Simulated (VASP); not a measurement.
A cell of GaFe3 (space group Pm-3m) near equilibrium:

```
Fe3Ga
1.0
    3.63577     0.00000     0.00000
    0.00000     3.63577     0.00000
    0.00000     0.00000     3.63577
Ga Fe
1 3
Direct
  0.00000   0.00000   0.00000
  0.00000   0.50000   0.50000
  0.50000   0.00000   0.50000
  0.50000   0.50000   0.00000
```

Method: r2SCAN meta-GGA, VASP's PBE PAW potentials (set 64) (plane waves; VASP).

The run has a spin-polarised start.

```
run               ΔE (meV/atom)     σxx     σyy     σzz  largest shear (GPa)  largest force (eV/Å)  moment (μB)
----------------  -------------  ------  ------  ------  -------------------  --------------------  -----------
as it is                    0.0    0.65    0.65    0.65                 0.00                 0.000         7.25
after one change           39.6  -11.10  -11.10  -11.10                 0.00                 0.000         7.65
```
Stress is in GPa, positive when the cell is compressed.

Question: Which change was made?
A. atom 2 (Fe) moved by -0.100 Å along z
B. isotropic strain of +3.0 %
C. uniaxial strain of +1.5 % along x
D. biaxial strain of -1.5 % in the yz plane

Answer: B, isotropic strain of +3.0 %

The structure comes from a computed database's GaFe3 entry (Pm-3m); how it stands against other phases isn't given here.
